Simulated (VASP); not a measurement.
Output of a VASP run:

OSZICAR:
```
       N       E                     dE             d eps       ncg     rms          rms(c)
DAV:   1     0.198681545905E+03    0.19868E+03   -0.12183E+04   824   0.165E+03
DAV:   2     0.893084833249E+01   -0.18975E+03   -0.18698E+03   883   0.387E+02
DAV:   3    -0.130234549512E+02   -0.21954E+02   -0.21261E+02  1088   0.125E+02
DAV:   4    -0.137136629314E+02   -0.69021E+00   -0.68927E+00  1000   0.240E+01
DAV:   5    -0.137325900988E+02   -0.18927E-01   -0.18925E-01  1325   0.388E+00    0.813E+00
DAV:   6    -0.132376750250E+02    0.49492E+00   -0.12564E+00  1227   0.124E+01    0.598E+00
DAV:   7    -0.132152288122E+02    0.22446E-01   -0.29152E-01  1058   0.372E+00    0.196E+00
DAV:   8    -0.132147819458E+02    0.44687E-03   -0.27460E-02  1078   0.175E+00    0.626E-01
DAV:   9    -0.132152791041E+02   -0.49716E-03   -0.25021E-03  1049   0.427E-01    0.143E-01
DAV:  10    -0.132152804651E+02   -0.13609E-05   -0.32373E-04  1216   0.153E-01    0.778E-02
DAV:  11    -0.132153424038E+02   -0.61939E-04   -0.94151E-05   958   0.637E-02    0.239E-02
DAV:  12    -0.132153417850E+02    0.61874E-06   -0.36527E-06  1204   0.147E-02    0.162E-02
DAV:  13    -0.132153442878E+02   -0.25028E-05   -0.51596E-06   889   0.166E-02    0.521E-03
DAV:  14    -0.132153442640E+02    0.23789E-07   -0.22583E-07  1136   0.323E-03
   1 F= -.13215344E+02 E0= -.13215344E+02  d E =-.269116E-14
```

File OUTCAR:
```
------------------------ aborting loop because EDIFF is reached ----------------------------------------
  FORCE on cell =-STRESS in cart. coord.  units (eV):
  Direction    XX          YY          ZZ          XY          YZ          ZX
  --------------------------------------------------------------------------------------
  Total        0.0169446      0.0169446      0.0477142      0.0000000      0.0000000      0.0000000
  in kB        0.3488033      0.3488034      0.9821915      0.0000000      0.0000000      0.0000000
  external PRESSURE =       0.5599328 kB  Pullay stress =       0.0000000 kB
  volume of cell :       77.83
      direct lattice vectors                 reciprocal lattice vectors
     1.851058815 -3.206128203  0.000000000     0.270115674 -0.155951343  0.000000000
     1.851058815  3.206128203  0.000000000     0.270115674  0.155951343  0.000000000
     0.000000000  0.000000000  6.557383309     0.000000000  0.000000000  0.152499854
  FREE ENERGIE OF THE ION-ELECTRON SYSTEM (eV)
  ---------------------------------------------------
  free  energy   TOTEN  =       -13.2153442640 eV

  energy  without entropy=      -13.2153442640  energy(sigma->0) =      -13.21534426
```
(Selected blocks of OUTCAR.)

File POSCAR:
```
SnS2
1
    1.8510588153    -3.2061282031    -0.0000000000
    1.8510588153     3.2061282031     0.0000000000
   -0.0000000000    -0.0000000000     6.5573833090
Sn S
1 2
Direct
  1.0000000000   1.0000000000   0.0000000000
  0.3333330000   0.6666670000   0.2252964818
  0.6666670000   0.3333330000   0.7747035182
```

### Question
Write an INCAR and KPOINTS that could have produced this output.

### Answer
One answer among several that fit: the input of the run itself, PBE GGA, plane waves, VASP's PBE PAW potentials (set 64).

File KPOINTS:
```
Automatic mesh
0
Gamma
  6 6 4
0 0 0
```

**INCAR**
```
! general
SYSTEM  = SnS2
PREC    = Accurate
ENCUT   = 480
LREAL   = F
LASPH   = T

! electronic loop
EDIFF   = 1E-7
NELM    = 100
ALGO    = Normal
LMAXMIX = 4

! smearing
ISMEAR  = 0
SIGMA   = 0.05

! functional
GGA     = PE

! ions
ISIF    = 2

! output
LWAVE   = F
LCHARG  = F
```

POTCAR, in this order: Sn_d S (PBE.64 set). Program: vasp_std.

Without a dispersion term in the relaxation, distances and binding between the weakly bound layers, chains or molecules are unreliable, and so is what depends on them.

The compound is SnS2 in the 1T layered structure. It was relaxed first, which changed the volume by +14 %.
